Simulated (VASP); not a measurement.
# CoRuO3: single point with r2SCAN

CoRuO3:

```
CELL_PARAMETERS angstrom
3.43704 0.00000 0.00000
0.00000 3.43704 0.00000
0.00000 0.00000 3.43704
ATOMIC_POSITIONS crystal
Ru 0.50000 0.50000 0.50000
Co 0.00000 0.00000 0.00000
O 0.50000 0.00000 0.00000
O 0.00000 0.50000 0.00000
O 0.00000 0.00000 0.50000
```

The cell was built by a generator and needn't be a form met in nature.

```yaml
Program: VASP 6.6.1
Task: single point
Functional: r2SCAN
Potentials_or_basis: VASP PAW PBE potentials, release 64 (Ru_pv, Co, O)
Cutoff: 520 eV
k_mesh: 10 × 10 × 10
Occupations: fermi-dirac, width 0.0322 eV
Spin: no spin polarisation
```

- Pressure: 54.7 GPa
- Band gap on the k mesh: none (metal or under the smearing width)

Levels at points of the mesh, in eV from the Fermi level:
| k point | band 17 | band 18 | band 19 | band 20 | band 21 | band 22 | band 23 | band 24 | band 25 | band 26 |
| --- | --- | --- | --- | --- | --- | --- | --- | --- | --- | --- |
| (0.00, 0.00, 0.00) | -3.03 | -3.03 | -2.34 | -2.34 | -0.97 | -0.97 | -0.97 | -0.23 | -0.23 | 3.74 |
| (0.50, 0.00, 0.00) | -1.29 | -1.01 | -0.86 | -0.86 | -0.40 | 0.48 | 1.02 | 1.02 | 2.67 | 8.46 |
| (0.50, 0.50, 0.00) | -1.59 | -1.59 | -0.70 | 0.28 | 0.43 | 0.98 | 1.28 | 1.28 | 5.08 | 9.07 |
| (0.50, 0.50, 0.50) | -1.04 | -1.04 | -0.81 | -0.81 | -0.81 | -0.64 | -0.64 | 5.09 | 5.09 | 5.52 |

It took 2.6 min on 1 thread of Intel(R) Xeon(R) Platinum 8375C CPU @ 2.90GHz (Ice Lake), with other jobs on the host, peak memory 0.21 GiB.

Caveat: the pressure on the cell as given is tens of GPa; the PAW data sets were made with another functional, which shifts forces and pressure a little; an odd number of electrons without spin polarisation forces a metal; a magnetic or distorted state may lie lower; the run has no spin polarisation; semilocal functionals often make such compounds metallic where correlation or magnetic order opens a gap, which also shifts bond lengths. With open d or f shells a metallic result of r2SCAN can be an artefact of self-interaction; +U or a hybrid may open a gap.
